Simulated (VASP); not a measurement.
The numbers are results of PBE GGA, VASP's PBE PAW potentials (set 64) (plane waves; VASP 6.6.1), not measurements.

Input for VASP

**KPOINTS**
```
Automatic mesh
0
Gamma
6 6 1
0 0 0
```

### INCAR
```
# general
SYSTEM =SrTiO3 on BaTiO3
PREC   =Normal
ENCUT  =450
LREAL  =Auto
LASPH  =.TRUE.
SYMPREC=1E-4

# electronic loop
EDIFF  =1E-6
NELM   =100
NELMIN =4
ALGO   =Normal
LMAXMIX=4

# smearing
ISMEAR =1
SIGMA  =0.1

# functional
GGA    =PE

# output
LWAVE  =.FALSE.
LCHARG =.FALSE.
LORBIT =11
LVHAR  =.TRUE.

# other
LDIPOL =.TRUE.
IDIPOL =3
DIPOL  =0.5 0.5 0.5
```

POSCAR:
```
SrTiO3 on BaTiO3
3.9050
  1.0000000000   0.0000000000   0.0000000000
  0.0000000000   1.0000000000   0.0000000000
  0.0000000000   0.0000000000   7.4411011524
Ti O Ba Sr
4 12 2 2
Direct
  0.5000000000   0.5000000000   0.2350876795
  0.5000000000   0.5000000000   0.3813805844
  0.0000000000   0.5000000000   0.5651751625
  0.0000000000   0.5000000000   0.7017454460
  0.0000000000   0.5000000000   0.2294155177
  0.5000000000   0.0000000000   0.2293158398
  0.0000000000   0.5000000000   0.3772057201
  0.5000000000   0.5000000000   0.3000816564
  0.5000000000   0.0000000000   0.3772812718
  0.5000000000   0.5000000000   0.4462520623
  0.5000000000   0.5000000000   0.5650399477
  0.0000000000   0.0000000000   0.5518938262
  0.5000000000   0.5000000000   0.6988344483
  0.0000000000   0.5000000000   0.6289934523
  0.0000000000   0.0000000000   0.6969002454
  0.0000000000   0.5000000000   0.7679906955
  0.0000000000   0.0000000000   0.3015441307
  0.0000000000   0.0000000000   0.4489211908
  0.5000000000   0.0000000000   0.6266675411
  0.5000000000   0.0000000000   0.7587705814
```

POTCAR, in this order: Ti O Ba_sv Sr_sv (PBE.64 set). Program: vasp_std. Read from the step before: WAVECAR.

Q: What will the output report for the number of irreducible k-points (NKPTS), largest plane-wave count, number of space-group operations, FFT grid (NGX, NGY, NGZ)?

A: 
```yaml
number of irreducible k-points (NKPTS): 16
largest_plane_wave_count: 9654
number_of_space_group_operations: 4
FFT grid (NGX, NGY, NGZ): 20 × 20 × 160
```

The cell is a stack of two materials on one in-plane lattice.
